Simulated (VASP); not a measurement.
# TaAl3 (P1) in VASP: single point with r2SCAN

Aim: the single point of TaAl3 with r2SCAN.

Everything below comes from runs of VASP 6.6.1. Logs are shortened: lines on timing, memory, paths and dates and some standing lists are left out, and cuts for length are marked.

## (1) The cell of the first run

The typed cell holds 4 atoms: a = 3.840 Å, b = 3.855 Å, c = 5.078 Å, α = 67.22°, β = 67.87°, γ = 89.90°.

## (2) Single point, r2SCAN

POSCAR

```
TaAl3
1.0
    0.0034740000      3.8398180000      0.0045570000
    3.8550670000      0.0034740000     -0.0159360000
    1.9469860000      1.9165810000     -4.2804730000
Ta Al
1 3
Direct
    0.5095340000      0.4837270000      0.0098310000
    0.9956370000      0.9931060000      0.9860560000
    0.7423390000      0.2579030000      0.5154660000
    0.2589640000      0.7550950000      0.4878630000
```

INCAR.step1

```
SYSTEM = TaAl3
  PREC = Accurate
  ENCUT = 550
  ISMEAR = -1
  SIGMA = 0.1
  LREAL = .FALSE.
  LASPH = .TRUE.
  NELM = 120
  NBANDS = 18
  GGA = PE
  ALGO = Normal
  EDIFF = 1E-5
  LWAVE = .TRUE.
  LCHARG = .FALSE.
  GGA_COMPAT = .FALSE.
```

INCAR.step2

```
SYSTEM = TaAl3
  PREC = Accurate
  ENCUT = 550
  EDIFF = 1E-6
  ISMEAR = -1
  SIGMA = 0.1
  LREAL = .FALSE.
  LASPH = .TRUE.
  NELM = 120
  ALGO = Normal
  ISIF = 2
  LWAVE = .FALSE.
  LCHARG = .FALSE.
  METAGGA = R2SCAN
  LMIXTAU = .TRUE.
  NBANDS = 18
  ISTART = 1
  GGA_COMPAT = .FALSE.
```

KPOINTS

```
regular mesh
0
G
  5 5 4
  0 0 0
```

Potentials or basis: VASP PAW PBE potentials, release 64 (Ta_pv, Al).

Started as:

```console
$ cat potpaw_PBE.64/Ta_pv/POTCAR potpaw_PBE.64/Al/POTCAR > POTCAR
$ cp INCAR.step1 INCAR
$ mpirun -np 1 vasp_std > vasp.out
$ cp INCAR.step2 INCAR
$ mpirun -np 1 vasp_std > vasp.out
```

OUTCAR:

```text
SYSTEM = TaAl3
   PREC = Accurate
   ENCUT = 550
   EDIFF = 1E-6
   ISMEAR = -1
   LREAL = .FALSE.
   LASPH = .TRUE.
   NELM = 120
   ISIF = 2
   METAGGA = R2SCAN
   ISTART = 1

 ion  position               nearest neighbor table
   1  0.510  0.484  0.010-   2 2.65   2 2.66   4 2.77   2 2.78   2 2.80   3 2.80   4 2.85   3 2.85
                             4 2.92   3 2.92   3 2.93   4 2.97
   2  0.996  0.993  0.986-   1 2.65   1 2.66   3 2.75   1 2.78   1 2.80   3 2.82   4 2.85   4 2.85
                             3 2.89   4 2.89   4 2.91   3 3.06
   3  0.742  0.258  0.515-   4 2.67   4 2.69   2 2.75   4 2.76   4 2.77   1 2.80   2 2.82   1 2.85
                             2 2.89   1 2.92   1 2.93   2 3.06
   4  0.259  0.755  0.488-   3 2.67   3 2.69   3 2.76   1 2.77   3 2.77   2 2.85   1 2.85   2 2.85
                             2 2.89   2 2.91   1 2.92   1 2.97

  LATTYP: Found a triclinic cell.
 ALAT       =     7.4286126328
 B/A-ratio  =     0.5168962854
 C/A-ratio  =     0.5189530931
 COS(alpha) =     0.0018009580
 COS(beta)  =     0.2561100234
 COS(gamma) =     0.7771743263

  Lattice vectors:

 A1 = (  -1.9150290000,  -5.7665290000,  -4.2736510000)
 A2 = (  -0.0034740000,  -3.8398180000,  -0.0045570000)
 A3 = (  -3.8550670000,  -0.0034740000,   0.0159360000)

Analysis of symmetry for initial positions (statically):
=====================================================================
 Subroutine PRICEL returns:
 Original cell was already a primitive cell.

 Routine SETGRP: Setting up the symmetry group for a
 triclinic supercell.

 Subroutine GETGRP returns: Found  1 space group operations
 (whereof  1 operations were pure point group operations)
 out of a pool of  2 trial point group operations.

The static configuration has the point symmetry C_1 .

Analysis of symmetry for dynamics (positions and initial velocities):
=====================================================================
 Subroutine PRICEL returns:
 Original cell was already a primitive cell.

 Routine SETGRP: Setting up the symmetry group for a
 triclinic supercell.

 Subroutine GETGRP returns: Found  1 space group operations
 (whereof  1 operations were pure point group operations)
 out of a pool of  2 trial point group operations.

The dynamic configuration has the point symmetry C_1 .

 Subroutine INISYM returns: Found  1 space group operations
 (whereof  1 operations are pure point group operations),
 and found     1 'primitive' translations

----------------------------------------------------------------------------------------

                                     Primitive cell

  volume of cell :      63.2774

  direct lattice vectors                    reciprocal lattice vectors
     0.003474000  3.839818000  0.004557000     0.000247676  0.260290340  0.116657608
     3.855067000  0.003474000 -0.015936000     0.259887164 -0.000375218  0.118042453
     1.946986000  1.916581000 -4.280473000    -0.000967284  0.000278503 -0.233934314

  length of vectors
     3.839822276  3.855101503  5.078039614     0.285236954  0.285439134  0.233936480

  position of ions in fractional coordinates (direct lattice)
     0.509534000  0.483727000  0.009831000
     0.995637000  0.993106000  0.986056000
     0.742339000  0.257903000  0.515466000
     0.258964000  0.755095000  0.487863000

  ion indices of the primitive-cell ions
   primitive index   ion index
                 1           1
                 2           2
                 3           3
                 4           4

----------------------------------------------------------------------------------------

 KPOINTS: regular mesh

Automatic generation of k-mesh.
 Grid dimensions read from file:
 generate k-points for:    5    5    4

 Generating k-lattice:

  Cartesian coordinates                     Fractional coordinates (reciprocal lattice)
     0.000049535  0.052058068  0.023331522     0.200000000  0.000000000  0.000000000
     0.051977433 -0.000075044  0.023608491    -0.000000000  0.200000000  0.000000000
    -0.000241821  0.000069626 -0.058483579     0.000000000  0.000000000  0.250000000

  Length of vectors
     0.057047391  0.057087827  0.058484120

  Shift w.r.t. Gamma in fractional coordinates (k-lattice)
     0.000000000  0.000000000  0.000000000

 Subroutine IBZKPT returns following result:
 ===========================================

 Found     51 irreducible k-points:

 Following reciprocal coordinates:
            Coordinates               Weight
  0.000000  0.000000  0.000000      1.000000
  0.200000  0.000000 -0.000000      2.000000
  0.400000 -0.000000 -0.000000      2.000000
  0.000000  0.200000 -0.000000      2.000000
  0.200000  0.200000 -0.000000      2.000000
  0.400000  0.200000 -0.000000      2.000000
[... 16 lines left out ...]
 -0.200000  0.200000  0.250000      2.000000
  0.000000  0.400000  0.250000      2.000000
 [... further k-points ...]
   k-points           NKPTS =     51   k-points in BZ     NKDIM =     51   number of bands    NBANDS=     18
   number of dos      NEDOS =    301   number of ions     NIONS =      4
   total plane-waves  NPLWV =  36000
   dimension x,y,z NGX =    30 NGY =   30 NGZ =   40
   dimension x,y,z NGXF=    60 NGYF=   60 NGZF=   80
   ions per type =               1   3
   NGX,Y,Z   is equivalent  to a cutoff of  12.99, 12.94, 13.10 a.u.
   NGXF,Y,Z  is equivalent  to a cutoff of  25.98, 25.87, 26.19 a.u.
 SYSTEM =  TaAl3
   PREC   = accura    normal or accurate (medium, high low for compatibility)
   ISTART =      1    job   : 0-new  1-cont  2-samecut
   ICHARG =      0    charge: 1-file 2-atom 10-const
   ISPIN  =      1    spin polarized calculation?
   LNONCOLLINEAR =      F non collinear calculations
   LSORBIT =      F    spin-orbit coupling
   LASPH  =      T    aspherical Exc in radial PAW
   ENCUT  =  550.0 eV  40.42 Ry    6.36 a.u.   7.34  7.37  9.71*2*pi/ulx,y,z
   NELM   =    120;   NELMIN=  2; NELMDL=  0     # of ELM steps
   EDIFF  = 0.1E-05   stopping-criterion for ELM
   LREAL  =      F    real-space projection
   EDIFFG = 0.1E-04   stopping-criterion for IOM
   NSW    =      0    number of steps for IOM
   IBRION =     -1    ionic relax: 0-MD 1-quasi-New 2-CG
   NFREE  =      0    steps in history (QN), initial steepest desc. (CG)
   ISIF   =      2    stress and relaxation
   ISYM   =      2    0-nonsym 1-usesym 2-fastsym
   POTIM  = 0.5000    time-step for ionic-motion
   TEBEG  =    0.0;   TEEND  =   0.0 temperature during run
   PSTRESS=    0.0 pullay stress
   NELECT =      20.0000    total number of electrons
   NUPDOWN=      -1.0000    fix difference up-down
   EMIN   =  10.00;   EMAX   =-10.00  energy-range for DOS
   EFERMI =   0.00;   METHOD = LEGACY
   ISMEAR =    -1;   SIGMA  =   0.10  broadening in eV -4-tet -1-fermi 0-gaus
   EFERMI_NEDOS =   21; number of points for ismear=-14 and -15
   IALGO  =     38    algorithm
   IMIX   =      4    mixing-type and parameters
     AMIX     =   0.40;   BMIX     =  1.00
     AMIX_MAG =   1.60;   BMIX_MAG =  1.00
  volume/ion in A,a.u.               =      15.82       106.75
  Fermi-wavevector in a.u.,A,eV,Ry     =   1.115155  2.107338 16.919819  1.243572
  Thomas-Fermi vector in A             =   2.251757
   LORBIT       =      0    0 simple, 1 ext, 2 COOP (PROOUT), +10 PAW based schemes
   METAGGA = R2SCAN    functional components
   LHFCALC =     F    Hartree Fock is set to
   AEXX    =    0.0000 exact exchange contribution
   IVDW    =     0    specifies the selected vdW correction
   LEPSILON=     F    determine dielectric tensor
   LRPA    =     F    only Hartree local field effects (RPA)
 non-spin polarized calculation
  energy-cutoff  :      550.00
  volume of cell :       63.28
 maximum number of plane-waves:      1876
 NGX is ok and might be reduce to    30
   NGX = 15   NGY = 15   NGZ = 19

 number of electron      20.0000000 magnetization

 Free energy of the ion-electron system (eV)
  ---------------------------------------------------
  ext. energy  EPLUGINS =         0.00000000
  ---------------------------------------------------
  free energy    TOTEN  =       -70.14572220 eV

  energy without entropy =      -70.12030792  energy(sigma->0) =      -70.13301506

 E-fermi :   8.0741     XC(G=0): -11.9288

 val. band max:        8.0463643126   @ k =  -0.0000  -0.0000   0.5000
 cond. band min:       8.0746063597   @ k =  -0.2000   0.2000   0.5000
 fundamental gap:      0.0282420472
 Fermi energy:         8.0740939645

 k-point     1 :       0.0000    0.0000    0.0000
  band No.  band energies     occupation
      1     -27.5178      2.00000
      2     -27.4900      2.00000
      3     -27.3243      2.00000
      4      -3.5460      2.00000
      5       3.8393      2.00000
      6       4.7448      2.00000
[... 10 lines left out ...]
     17      13.2129      0.00000
     18      14.6892      0.00000

 k-point     2 :       0.2000    0.0000   -0.0000
  band No.  band energies     occupation
      1     -27.5168      2.00000
      2     -27.5078      2.00000
      3     -27.3235      2.00000
      4      -2.9781      2.00000
      5       3.0484      2.00000
      6       3.9883      2.00000
[... 10 lines left out ...]
     17      13.8622      0.00000
     18      14.9209      0.00000

 k-point     3 :       0.4000   -0.0000   -0.0000
  band No.  band energies     occupation
      1     -27.5376      2.00000
      2     -27.5142      2.00000
      3     -27.3222      2.00000
      4      -1.3724      2.00000
      5       0.9759      2.00000
      6       2.9588      2.00000
[... 10 lines left out ...]
     17      14.3475      0.00000
     18      14.4847      0.00000

 k-point     4 :       0.0000    0.2000   -0.0000
  band No.  band energies     occupation
      1     -27.5357      2.00000
      2     -27.4889      2.00000
      3     -27.3237      2.00000
      4      -2.9726      2.00000
      5       2.9085      2.00000
      6       4.1944      2.00000
[... 10 lines left out ...]
     17      13.8230      0.00000
     18      14.8628      0.00000

 k-point     5 :       0.2000    0.2000   -0.0000
  band No.  band energies     occupation
      1     -27.5343      2.00000
      2     -27.5064      2.00000
      3     -27.3232      2.00000
      4      -2.2413      2.00000
      5       2.2681      2.00000
      6       3.6591      2.00000
[... 10 lines left out ...]
     17      14.3621      0.00000
     18      15.5350      0.00000

 k-point     6 :       0.4000    0.2000   -0.0000
  band No.  band energies     occupation
      1     -27.5363      2.00000
      2     -27.5302      2.00000
      3     -27.3210      2.00000
      4      -0.5536      2.00000
      5       0.9520      2.00000
      6       2.5479      2.00000
[... 307 lines left out ...]
 k-point    21 :       0.4000    0.2000    0.2500
  band No.  band energies     occupation
      1     -27.5367      2.00000
      2     -27.5297      2.00000
      3     -27.3201      2.00000
      4      -1.2682      2.00000
      5       1.8701      2.00000
      6       3.1544      2.00000
[... 10 lines left out ...]
     17      14.7774      0.00000
     18      15.2267      0.00000

 k-point    22 :      -0.4000    0.2000    0.2500
  band No.  band energies     occupation
      1     -27.5359      2.00000
      2     -27.5306      2.00000
      3     -27.3212      2.00000
      4      -0.3274      2.00000
      5       0.8466      2.00000
      6       2.2062      2.00000
[... 10 lines left out ...]
     17      14.5365      0.00000
     18      15.5230      0.00000

 k-point    23 :      -0.2000    0.2000    0.2500
  band No.  band energies     occupation
      1     -27.5343      2.00000
      2     -27.5067      2.00000
      3     -27.3236      2.00000
      4      -2.0488      2.00000
      5       1.8935      2.00000
      6       3.5297      2.00000
[... 10 lines left out ...]
     17      14.5082      0.00000
     18      15.1889      0.00000

 k-point    24 :       0.0000    0.4000    0.2500
  band No.  band energies     occupation
      1     -27.5648      2.00000
      2     -27.4869      2.00000
      3     -27.3217      2.00000
      4      -1.6843      2.00000
      5       1.4668      2.00000
      6       2.9811      2.00000
[... 10 lines left out ...]
     17      14.1384      0.00000
     18      14.5515      0.00000

 [... further k-points ...]

------------------------ aborting loop because EDIFF is reached ----------------------------------------

  FORCE on cell =-STRESS in cart. coord.  units (eV):
  Direction    XX          YY          ZZ          XY          YZ          ZX
  --------------------------------------------------------------------------------------
  -------------------------------------------------------------------------------------
  Total       -0.4162890     -0.0522865     -0.6172057     -0.1115112     -0.1360605      0.4525570
  in kB      -10.5404046     -1.3238899    -15.6275985     -2.8234532     -3.4450410     11.4587064
  external PRESSURE =      -9.1639643 kB  Pullay stress =       0.0000000 kB

 VOLUME and BASIS-vectors are now :
 -----------------------------------------------------------------------------
  energy-cutoff  :      550.00
  volume of cell :       63.28
      direct lattice vectors                 reciprocal lattice vectors
     0.003474000  3.839818000  0.004557000     0.000247676  0.260290340  0.116657608
     3.855067000  0.003474000 -0.015936000     0.259887164 -0.000375218  0.118042453
     1.946986000  1.916581000 -4.280473000    -0.000967284  0.000278503 -0.233934314

 POSITION                                       TOTAL-FORCE (eV/Angst)
 -----------------------------------------------------------------------------------
      1.88571      1.97704     -0.04747         0.335117     -1.017005      0.273032
      5.75179      5.71637     -4.23208         0.196732      0.915544     -0.187789
      2.00042      3.83927     -2.20717        -0.655807      0.105467      0.475624
      3.86170      1.93203     -2.09914         0.123957     -0.004005     -0.560867
 -----------------------------------------------------------------------------------
    total drift:                               -0.000467      0.000934     -0.000701

  FREE ENERGIE OF THE ION-ELECTRON SYSTEM (eV)
  ---------------------------------------------------
  free  energy   TOTEN  =       -70.1457221993 eV

  energy  without entropy=      -70.1203079164  energy(sigma->0) =      -70.13301506
```

It took 4.5 min on 1 thread of Intel Xeon 8481C, shared host; peak memory 0.23 GiB.

What came out:

| Property | Result |
| --- | --- |
| Free energy | -70.1457 eV |
| Pressure | -0.9 GPa |
| Largest force | 1.105 eV/Å |
| Band gap on the k mesh | zero (bands 10 and 11 overlap by 0.12 eV) |

Forces on the atoms (eV/Å):
```
Ta   0.335 -1.017  0.273
Al   0.197  0.916 -0.188
Al  -0.656  0.105  0.476
Al   0.124 -0.004 -0.561
```

Caveat: the k points lie up to 0.37 Å⁻¹ apart; the PAW data sets were made with another functional, which shifts forces and pressure a little; spin-orbit coupling is left out, which moves the levels of the heavy elements.

The gap in the log of VASP goes by the Fermi energy; the results here count the filled bands.